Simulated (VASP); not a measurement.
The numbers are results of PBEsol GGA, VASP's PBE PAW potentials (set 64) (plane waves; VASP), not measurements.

VASP ran on this input.

File POSCAR:
```
CsPbBr3
1
    5.8700000000     0.0000000000     0.0000000000
    0.0000000000     5.8700000000     0.0000000000
    0.0000000000     0.0000000000     5.8700000000
Cs Pb Br
1 1 3
Direct
  0.0000000000   0.0000000000   0.0000000000
  0.5000000000   0.5000000000   0.5000000000
  0.5000000000   0.0000000000   0.5000000000
  0.0000000000   0.5000000000   0.5000000000
  0.5000000000   0.5000000000   0.0000000000
```

**INCAR**
```
LREAL=.FALSE.   # projection in real space or not
LASPH=.TRUE.   # aspherical one-centre terms
NELM=100   # most electronic steps
LMAXMIX=4
EDIFF=1E-6   # SCF stop (eV)
GGA=PS
ENCUT=300   # plane-wave cut-off (eV)
LWAVE=.FALSE.
ALGO=Normal   # blocked Davidson
ISMEAR=-1
SIGMA=0.01   # width (eV)
PREC=Accurate
SYSTEM=CsPbBr3
LCHARG=.FALSE.
ISIF=2   # forces and stress, cell fixed
```

File KPOINTS:
```
Automatic mesh
0
G
3 3 3
0 0 0
```

POTCAR, in this order: Cs_sv Pb_d Br (PBE.64 set). Program: vasp_std.

Output of the run:

### OUTCAR
```
 ion  position               nearest neighbor table
   1  0.000  0.000  0.000-
   2  0.500  0.500  0.500-   3 2.94   4 2.94   5 2.94   5 2.94   3 2.94   4 2.94
   3  0.500  0.000  0.500-   2 2.94   2 2.94
   4  0.000  0.500  0.500-   2 2.94   2 2.94
   5  0.500  0.500  0.000-   2 2.94   2 2.94
  LATTYP: Found a simple cubic cell.
 ALAT       =     5.8700000000
 Subroutine PRICEL returns:
 Original cell was already a primitive cell.
 Subroutine GETGRP returns: Found 48 space group operations
The static configuration has the point symmetry O_h .
The dynamic configuration has the point symmetry O_h .
 Subroutine INISYM returns: Found 48 space group operations
 Subroutine IBZKPT returns following result:
 Found      4 irreducible k-points:

 Following reciprocal coordinates:
            Coordinates               Weight
  0.000000  0.000000  0.000000      1.000000
  0.333333  0.000000  0.000000      6.000000
  0.333333  0.333333  0.000000     12.000000
  0.333333  0.333333  0.333333      8.000000
   k-points           NKPTS =      4   k-points in BZ     NKDIM =      4   number of bands    NBANDS=     26
   number of dos      NEDOS =    301   number of ions     NIONS =      5
   total plane-waves  NPLWV =  46656
   dimension x,y,z NGX =    36 NGY =   36 NGZ =   36
   dimension x,y,z NGXF=    72 NGYF=   72 NGZF=   72
   ions per type =               1   1   3
   PREC   = accura    normal or accurate (medium, high low for compatibility)
   ISTART =      0    job   : 0-new  1-cont  2-samecut
   ICHARG =      2    charge: 1-file 2-atom 10-const
   ISPIN  =      1    spin polarized calculation?
   LNONCOLLINEAR =      F non collinear calculations
   LSORBIT =      F    spin-orbit coupling
   INIWAV =      1    electr: 0-lowe 1-rand  2-diag
   ENCUT  =  300.0 eV  22.05 Ry    4.70 a.u.   8.29  8.29  8.29*2*pi/ulx,y,z
   NELM   =    100;   NELMIN=  2; NELMDL= -5     # of ELM steps
   EDIFF  = 0.1E-05   stopping-criterion for ELM
   LREAL  =      F    real-space projection
...
```

**OSZICAR**
```
       N       E                     dE             d eps       ncg     rms          rms(c)
DAV:   1     0.321451423887E+03    0.32145E+03   -0.14473E+04   208   0.101E+03
DAV:   2     0.137229348961E+02   -0.30773E+03   -0.30407E+03   274   0.287E+02
DAV:   3    -0.164223925270E+02   -0.30145E+02   -0.30055E+02   232   0.100E+02
DAV:   4    -0.173976296205E+02   -0.97524E+00   -0.97415E+00   280   0.255E+01
DAV:   5    -0.174157994938E+02   -0.18170E-01   -0.18160E-01   260   0.246E+00    0.462E+00
DAV:   6    -0.169711303557E+02    0.44467E+00   -0.89387E-01   308   0.979E+00    0.270E+00
DAV:   7    -0.169344894872E+02    0.36641E-01   -0.43214E-01   318   0.392E+00    0.924E-01
DAV:   8    -0.169394139613E+02   -0.49245E-02   -0.55136E-02   260   0.198E+00    0.182E-01
DAV:   9    -0.169395159430E+02   -0.10198E-03   -0.96986E-03   278   0.771E-01    0.964E-02
DAV:  10    -0.169397167650E+02   -0.20082E-03   -0.94635E-04   300   0.218E-01    0.249E-02
DAV:  11    -0.169397823931E+02   -0.65628E-04   -0.15014E-04   236   0.774E-02    0.926E-03
DAV:  12    -0.169397850013E+02   -0.26083E-05   -0.15240E-05   268   0.395E-02    0.350E-03
DAV:  13    -0.169397850404E+02   -0.39072E-07   -0.12410E-06   184   0.115E-02
   1 F= -.16939785E+02 E0= -.16939785E+02  d E =-.914737E-13
```

File OUTCAR:
```
------------------------ aborting loop because EDIFF is reached ----------------------------------------
  FORCE on cell =-STRESS in cart. coord.  units (eV):
  Direction    XX          YY          ZZ          XY          YZ          ZX
  --------------------------------------------------------------------------------------
  Total       -0.5184654     -0.5184654     -0.5184654     -0.0000000      0.0000000     -0.0000000
  in kB       -4.1069185     -4.1069185     -4.1069185     -0.0000000      0.0000000     -0.0000000
  external PRESSURE =      -4.1069185 kB  Pullay stress =       0.0000000 kB
  volume of cell :      202.26
      direct lattice vectors                 reciprocal lattice vectors
     5.870000000  0.000000000  0.000000000     0.170357751  0.000000000  0.000000000
     0.000000000  5.870000000  0.000000000     0.000000000  0.170357751  0.000000000
     0.000000000  0.000000000  5.870000000     0.000000000  0.000000000  0.170357751
 POSITION                                       TOTAL-FORCE (eV/Angst)
 -----------------------------------------------------------------------------------
      0.00000      0.00000      0.00000         0.000000      0.000000      0.000000
      2.93500      2.93500      2.93500         0.000000      0.000000      0.000000
      2.93500      0.00000      2.93500         0.000000      0.000000      0.000000
      0.00000      2.93500      2.93500         0.000000      0.000000      0.000000
      2.93500      2.93500      0.00000         0.000000      0.000000      0.000000
 -----------------------------------------------------------------------------------
    total drift:                                0.000000      0.000000      0.000000
  FREE ENERGIE OF THE ION-ELECTRON SYSTEM (eV)
  ---------------------------------------------------
  free  energy   TOTEN  =       -16.9397850404 eV

  energy  without entropy=      -16.9397850404  energy(sigma->0) =      -16.93978504
```
(Selected blocks of OUTCAR.)

OUTCAR:
```
 val. band max:       -0.1107928451   @ k =   0.3333   0.3333   0.3333

 cond. band min:       3.8158823075   @ k =   0.3333   0.3333   0.3333


 Fermi energy:         0.1719143181

 k-point     1 :       0.0000    0.0000    0.0000
  band No.  band energies     occupation
      1     -20.2523      2.00000
      2     -15.5637      2.00000
      3     -15.5637      2.00000
      4     -15.3850      2.00000
      5     -15.3850      2.00000
      6     -15.3850      2.00000
      7     -13.6565      2.00000
      8     -12.9171      2.00000
      9     -12.9171      2.00000
     10      -7.0310      2.00000
     11      -7.0310      2.00000
     12      -7.0310      2.00000
     13      -5.8013      2.00000
     14      -3.1891      2.00000
     15      -3.1891      2.00000
     16      -3.1891      2.00000
     17      -0.9831      2.00000
     18      -0.9831      2.00000
     19      -0.9831      2.00000
     20      -0.8643      2.00000
     21      -0.8643      2.00000
     22      -0.8643      2.00000
     23       4.0751      0.00000
     24       5.2136      0.00000
     25       5.2136      0.00000
     26       5.9613      0.00000

 k-point     2 :       0.3333    0.0000    0.0000
  band No.  band energies     occupation
      1     -20.2515      2.00000
      2     -15.5638      2.00000
      3     -15.5113      2.00000
      4     -15.3857      2.00000
      5     -15.3857      2.00000
      6     -15.3851      2.00000
      7     -13.5331      2.00000
      8     -13.1341      2.00000
      9     -12.9158      2.00000
     10      -7.0219      2.00000
     11      -7.0210      2.00000
     12      -7.0210      2.00000
     13      -6.4248      2.00000
     14      -3.1201      2.00000
     15      -3.1201      2.00000
     16      -1.8759      2.00000
     17      -1.0911      2.00000
     18      -1.0911      2.00000
     19      -1.0855      2.00000
     20      -0.9509      2.00000
     21      -0.9509      2.00000
     22      -0.6734      2.00000
...
```

At this cut-off the stress carries a Pulay error, which pulls relaxed volumes low. Unless said otherwise, spin-orbit coupling is left out, though it shifts the bands of the heavy elements here.

The band edges printed are only those on the k-mesh. The Γ-centred 3×3×3 mesh misses R (1/2, 1/2, 1/2), where cubic CsPbBr3 has its valence band maximum and conduction band minimum, so their difference is far above the gap at this level.

The structure is a typed CsPbBr3 crystal, the ideal cubic perovskite (the high-temperature phase), in which the forces vanish by symmetry. The cell was not relaxed at this level.
